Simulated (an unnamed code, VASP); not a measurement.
Two plane-wave programs on NaTaAs3

```
Ta Na As
1.0
     4.73092    0.00000    0.00000
     0.00000    4.73092    0.00000
     0.00000    0.00000    4.73092
Ta Na As
1 1 3
Direct
  0.50000 0.50000 0.50000
  0.00000 0.00000 0.00000
  0.50000 0.50000 0.00000
  0.00000 0.50000 0.50000
  0.50000 0.00000 0.50000
```

Alike in both runs: task single point; functional PBE; k mesh 7 × 7 × 7; no spin polarisation.

|  | VASP | unnamed code |
| --- | --- | --- |
| version | VASP 6.6.1 | unnamed code |
| potentials or method | VASP PAW PBE potentials, release 64 (Ta_pv, Na_pv, As) | PAW plane waves |
| plane-wave cutoff (eV) | 520 | 420 |
| occupations | fermi-dirac, width 0.1 eV | fermi-dirac |
| valence electrons in the cell | 33 | 67 |

|  | VASP | unnamed code | unnamed code less VASP |
| --- | --- | --- | --- |
| pressure (GPa) | 19.3 | 19.0 | -0.30 |

The two sets of potentials don't hold the same shells in valence.

Caveats: so large a pressure means that the cell lies far from this level's equilibrium, or that cutoff or potentials fall short (VASP). Spin-orbit coupling is left out, which matters for the levels of Ta.
